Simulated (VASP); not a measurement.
# Germanene and its bilayer, part 5 of 5

What are the lattice, gap and band positions of germanene, and what does a second sheet change?

VASP 6.6.1, plane waves and PAW; the level of theory is named at each step.

So far. Step 12 (A rigid stacking): Energy at zero smearing: -17.06703 eV. Step 13 (Relaxing the bilayer): The run ended after 15 ionic steps, 0.097 eV below its first step, once the forces on the free atoms met EDIFFG = -0.015.

## Step 14: Levels and bands of the bilayer

Level of this step: PBE with D3(BJ); plane waves and PAW (Ge) (VASP).

The same static run as for one sheet shows what the neighbour does to the levels.

INCAR reads:

```
SYSTEM = Ge
PREC = Normal
ENCUT = 350
EDIFF = 1E-06
NELM = 120
ISMEAR = 0
SIGMA = 0.03
LREAL = .FALSE.
ALGO = Fast
GGA = PE
IVDW = 12
NBANDS = 14
LORBIT = 11
LWAVE = .FALSE.
LCHARG = .FALSE.
KPAR = 4
IDIPOL = 3
LDIPOL = .TRUE.
DIPOL = 0.5 0.5 0.5
LVHAR = .TRUE.
LVACPOTAV = .TRUE.
NEDOS = 1500
```

POSCAR reads:

```
Ge
1.0
    4.0367434961      0.0000000000      0.0000000000
   -2.0183717481      3.4959224162      0.0000000000
    0.0000000000      0.0000000000     21.4961784408
Ge
4
Direct
    0.3333333300      0.6666666700      0.4022481097
    0.6666666700      0.3333333300      0.4388105872
    0.6666666700      0.3333333300      0.5611894128
    0.0000000000      0.0000000000      0.5977518903
```

KPOINTS reads:

```
Automatic mesh
0
Gamma
9 9 1
0 0 0
```

KPOINTS_OPT reads:

```
Line mode
14
Line-mode
Reciprocal
  0.00000000   0.00000000   0.00000000 GAMMA
  0.50000000   0.00000000   0.00000000 M

  0.50000000   0.00000000   0.00000000 M
  0.33333333   0.33333333   0.00000000 K

  0.33333333   0.33333333   0.00000000 K
  0.00000000   0.00000000   0.00000000 GAMMA
```

Potentials, in the order of the species: Ge (PBE family, release 64).

Run with:

```bash
$ mpirun -np 4 vasp_std
```

What it wrote:

```text
[... set-up lines as in an earlier step ...]
 entering main loop
       N       E                     dE             d eps       ncg     rms          rms(c)
DAV:   1     0.707175359607E+02    0.70718E+02   -0.37213E+03   336   0.571E+02
DAV:   2    -0.922798639881E+01   -0.79946E+02   -0.74628E+02   494   0.115E+02
DAV:   3    -0.165538842966E+02   -0.73259E+01   -0.71858E+01   444   0.408E+01
DAV:   4    -0.167279780332E+02   -0.17409E+00   -0.17363E+00   478   0.755E+00
DAV:   5    -0.167321604794E+02   -0.41824E-02   -0.41819E-02   452   0.112E+00    0.379E+00
RMM:   6    -0.165680816130E+02    0.16408E+00   -0.89957E-02   350   0.131E+00    0.228E+00
RMM:   7    -0.164828123802E+02    0.85269E-01   -0.21796E-01   414   0.213E+00    0.296E-01
RMM:   8    -0.164818188107E+02    0.99357E-03   -0.14972E-02   392   0.703E-01    0.108E-01
RMM:   9    -0.164810725738E+02    0.74624E-03   -0.38898E-03   436   0.335E-01    0.657E-02
RMM:  10    -0.164807260282E+02    0.34655E-03   -0.25792E-03   413   0.197E-01    0.436E-02
RMM:  11    -0.164809363502E+02   -0.21032E-03   -0.46031E-04   426   0.100E-01    0.253E-02
RMM:  12    -0.164816654425E+02   -0.72909E-03   -0.74466E-04   427   0.987E-02    0.149E-02
RMM:  13    -0.164818375978E+02   -0.17216E-03   -0.84635E-05   418   0.408E-02    0.769E-03
RMM:  14    -0.164819791102E+02   -0.14151E-03   -0.30281E-05   410   0.267E-02    0.406E-03
RMM:  15    -0.164820148858E+02   -0.35776E-04   -0.57159E-06   360   0.103E-02    0.204E-03
RMM:  16    -0.164820360187E+02   -0.21133E-04   -0.28164E-06   347   0.593E-03    0.680E-04
RMM:  17    -0.164820434614E+02   -0.74428E-05   -0.19289E-06   332   0.359E-03    0.480E-04
RMM:  18    -0.164820479040E+02   -0.44426E-05   -0.47940E-07   281   0.230E-03    0.469E-04
RMM:  19    -0.164820582873E+02   -0.10383E-04   -0.47590E-07   263   0.202E-03    0.228E-04
RMM:  20    -0.164820592520E+02   -0.96472E-06   -0.79682E-08   179   0.124E-03
 [... a notice as in an earlier step ...]

   1 F= -.17336833E+02 E0= -.17336797E+02  d E =-.710724E-04
 Start KPOINTS_OPT (optional k-point list driver)
k-point batch [1-12\42]
       N       E                     dE             ncg
DAV:   1    -0.350902754301E+03   -0.21752E+04      336
DAV:   2    -0.120013909954E+04   -0.84924E+03      564
DAV:   3    -0.128550224626E+04   -0.85363E+02      440
DAV:   4    -0.128738539392E+04   -0.18831E+01      456
DAV:   5    -0.128743708574E+04   -0.51692E-01      490
DAV:   6    -0.128743794055E+04   -0.85481E-03      464
DAV:   7    -0.128743796827E+04   -0.27723E-04      498
DAV:   8    -0.128743796962E+04   -0.13506E-05      384
DAV:   9    -0.128743796970E+04   -0.82691E-07      378
[...]
k-point batch [37-42\42]
       N       E                     dE             ncg
DAV:   1     0.173676676095E+04   -0.44249E+03      168
DAV:   2     0.134248116798E+04   -0.39429E+03      298
DAV:   3     0.130362490323E+04   -0.38856E+02      222
DAV:   4     0.130276468374E+04   -0.86022E+00      246
DAV:   5     0.130275024225E+04   -0.14441E-01      228
DAV:   6     0.130274941981E+04   -0.82244E-03      270
DAV:   7     0.130274941659E+04   -0.32196E-05      222
DAV:   8     0.130274941652E+04   -0.66510E-07      174
```

Run time: 13 s. Hardware: 4 MPI ranks of Intel Xeon Platinum 8259CL at 2.50GHz (Skylake/Cascade Lake), shared host; peak memory 0.8 GiB; 51 s of CPU time.

OUTCAR, selected parts (step 14):

```text
   NELECT =      16.0000    total number of electrons

 E-fermi :  -2.2585

 k-point     1 :       0.0000    0.0000    0.0000
  band No.  band energies     occupation
    ...
      2     -12.9522      2.00000
      3      -7.4462      2.00000
      4      -4.4209      2.00000
      5      -2.7678      2.00000
      6      -2.7678      2.00000
      7      -2.2109      0.02510
      8      -2.2109      0.02510
      9      -1.6030      0.00000
     10      -1.1429      0.00000
     11      -0.5268      0.00000
    ...

 Edisp (eV)   -0.85477

  Total       0.01877     0.01877     0.03006    -0.00000     0.00000     0.00000
  in kB       0.09914     0.09914     0.15874    -0.00000     0.00000     0.00000
  external pressure =        0.12 kB  Pullay stress =        0.00 kB

 POSITION                                       TOTAL-FORCE (eV/Angst)
 -----------------------------------------------------------------------------------
     -0.00000      2.33061      8.64680         0.000000     -0.000000     -0.002859
      2.01837      1.16531      9.43275        -0.000000      0.000000     -0.012902
      2.01837      1.16531     12.06343         0.000000     -0.000000      0.012902
      0.00000      0.00000     12.84938        -0.000000      0.000000      0.002859
 -----------------------------------------------------------------------------------
    total drift:                               -0.000002      0.000001      0.000001

  FREE ENERGIE OF THE ION-ELECTRON SYSTEM (eV)
  ---------------------------------------------------
  free  energy   TOTEN  =       -17.3368328753 eV

  energy  without entropy=      -17.3367618029  energy(sigma->0) =      -17.33679734

 vacuum level on the upper side and lower side of the slab         2.366         2.366

[... 9 parts as in an earlier step ...]

[... 9 further parts left out ...]
```

Numbers from this step:

```yaml
electronic_cycles: 20
fermi_energy: -2.259 eV
vacuum_levels: 2.366, 2.366 eV
work_functions_of_the_upper_and_lower_face: 4.625, 4.625 eV
```

The electronic bands at the labelled points (eV, zero at the Fermi level; # counts the bands kept):

| point | #5 | #6 | #7 | #8 | #9 | #10 | #11 | #12 |
| --- | --- | --- | --- | --- | --- | --- | --- | --- |
| Γ | -0.51 | -0.51 | 0.05 | 0.05 | 0.66 | 1.12 | 1.73 | 3.71 |
| 0.54 of the way | -2.94 | -1.55 | -0.90 | -0.85 | 0.82 | 2.02 | 2.36 | 4.13 |
| M | -2.46 | -2.08 | -1.42 | -1.14 | 0.73 | 1.56 | 1.86 | 2.79 |
| 0.46 of the way | -2.99 | -2.66 | -2.18 | -0.56 | 0.53 | 2.45 | 3.06 | 3.73 |
| K | -3.54 | -3.54 | -1.96 | -0.05 | -0.05 | 2.76 | 4.33 | 4.33 |
| 0.54 of the way | -2.87 | -1.87 | -1.53 | -0.70 | 1.06 | 3.30 | 3.34 | 3.78 |
| Γ | -0.51 | -0.51 | 0.05 | 0.05 | 0.66 | 1.12 | 1.73 | 3.71 |

The electronic bands as a text plot (rows in eV, shown from -8.0 to 2.8 only):

```
    2.6 |      ******        *    ************           ***
    2.1 |    ****************  ***                         ***
    1.7 |******      ***********                           ******
    1.2 |****  ****                                  ******   ***
    0.8 |**        ***    *********               ***         ***
    0.3 |             ****         *****      ****
   -0.1 |******                      **************         *****
   -0.6 |****  ****  ***         ****              ****  ********
   -1.0 |    ********************                      *****  **
   -1.5 |  **     ***   *******                      ****   **
   -1.9 |    **      ************  ***********     ****    *
   -2.4 |*********         ********           *******    ** *****
   -2.8 |      *  *********      ***          ***********  *
   -3.3 |                          *****  ******         **
   -3.7 |       **                     *****           **
   -4.2 |         *
   -4.6 |          **                                **
   -5.1 |*******     *                             **      ******
   -5.5 |       ***   **                          *    ****
   -6.0 |          **   **                      ** ****
   -6.4 |            ***  *                   **  *
   -6.9 |               ** ********         **  **
   -7.3 |                 ******************  **
   -7.8 |                          ****** ****
         Γ                   M           K                      Γ
```

Zero at the Fermi level. Table of planar average of the electrostatic potential by height:

height (Å), planar average of the electrostatic potential (eV) and a bar from the least value:
```
        0       4.62 ##############################
        1       4.62 ##############################
        2       4.62 ##############################
        3       4.62 ##############################
        4       4.62 ##############################
        5       4.62 ##############################
        6       4.59 ##############################
        7       4.19 #############################
        8      -1.24 #################
        9      -9.32 
       10      -2.26 ###############
       11       2.41 #########################
       12      -5.71 ########
       13      -4.94 #########
       14       3.09 ###########################
       15       4.51 ##############################
       16       4.62 ##############################
       17       4.62 ##############################
       18       4.62 ##############################
       19       4.62 ##############################
       20       4.62 ##############################
       21       4.62 ##############################
```

Density of states in the PAW spheres, an atom over height of the layer and energy from the Fermi level.

Ten even steps from '_' (0.000 states/eV) to '@' (0.537 states/eV), each cell a mean:
```
**----**
::....::
**----**
@@****@@
++====++
--------
++####++
**%%%%**
**@@@@**
--====--
::::::::
........
________
________
::::::::
--------
..::::..
========
::::::::
**####**
--::::--
--....--
```
Columns: height of the layer (Å) from 8.6 to 12.8 (not evenly spaced); rows upwards: energy from the Fermi level (eV) from -7.9 to 0.5.

The map of layer states is cut here 0.5 eV above the Fermi level, so it leaves out the states above that.

The vacuum level lies 4.62 eV above the Fermi level at the upper face; both faces agree, as the slab has next to no dipole.

The program found no field-free point at its default tolerance, but its printed level agrees with the flat part of the planar average.

On this mesh the fine structure of the density of states is sampling noise, and high empty states may be cut by the number of bands.

## Step 15: Putting the energies together

This step: monolayer and bilayer, PBE + D3(BJ); plane waves and PAW (VASP 6.6.1).

Derived from the runs above.

This step gave:

```yaml
polarisability_per_area_of_the_slab_or_monolayer: 0.2753 Å
gap_with_spin_orbit: 0.02410 eV
binding_energy: -49.22 meV/Å²
interlayer_gap: 2.631 Å
bilayer_gap: 0 eV
bilayer_level_below_vacuum: 4.625 eV
lattice_a: 4.037 Å
lattice_b: 4.037 Å
thickness: 0.6981 Å
monolayer_gap: 0 eV
```

VASP counts both for electrons: a positive EFIELD is a field along -c, and a positive dipole, in electrons times A, points along -c. Field, by row:

| EFIELD (eV/Å) | dipole along z of the monolayer (e Å) | energy change of the monolayer (eV) |
| --- | --- | --- |
| -0.1 | -0.02698 | -0.001356 |
| 0 | 0 | 0 |
| 0.1 | 0.02698 | -0.001356 |

Rigid sheets, 3.1 Å apart. Stackings, by row:

| stacking | energy above the lowest (meV/Å²) |
| --- | --- |
| same orientation, shift 0.33 0.67 | 0 |
| turned by 180 degrees, shift 0.33 0.67 | 12.24 |
| turned by 180 degrees, shift 0.00 0.00 | 16.07 |
| same orientation, shift 0.67 0.33 | 19.1 |
| same orientation, shift 0.00 0.00 | 21.82 |

The polarisability is the slope of the dipole against the field, as a volume for each unit of area.

## Step 16: Summary of results

| Item | Value |
| --- | --- |
| lattice a | 4.04 Å |
| monolayer gap | 0 eV |
| gap with spin orbit | 0.0241 eV |
| binding energy | -49.2 meV/Å² |
| interlayer gap | 2.63 Å |
| bilayer gap | 0 eV |
| polarisability per area of the slab or monolayer | 0.275 Å |

In words: The monolayer relaxes to a = 4.037 Å and has no gap (0.02 eV with spin-orbit coupling). The work function is 4.47 eV at both faces. Of 5 rigid stackings the lowest has the upper sheet in the same orientation and shifted by (0.33, 0.67) in cell vectors, and the highest lies 21.8 meV/Å² above it. Relaxed, the sheets lie 2.63 Å apart and bind by 49.2 meV/Å². So short a gap and so strong a binding mean chemical bonds between the sheets, not a van der Waals contact. All runs are without spin polarisation. The bilayer keeps the monolayer's lattice, and only high-symmetry stackings were tried. Levels against the vacuum, binding and the bilayer's gap are without spin-orbit coupling. The smallest cell can't hold a superstructure such as a charge-density wave.

[Lines on the potential files, build, host, timing and source positions are cut from VASP's logs without a mark.]

[Logs are printed without paths, hosts, clocks, repeated set-up lines and the standing remarks that a program may print on its own settings, such as how far it seeks lower states.]

[Hosts, paths, dates, database ids (printed as entryN), source tags and the programs' standing remarks are cut or masked in the printed files.]

[Runs that stopped without an error message from VASP are left out.]

[In band tables of VASP the shares of atoms and orbitals are scaled to a sum of 1 inside the atoms' spheres.]
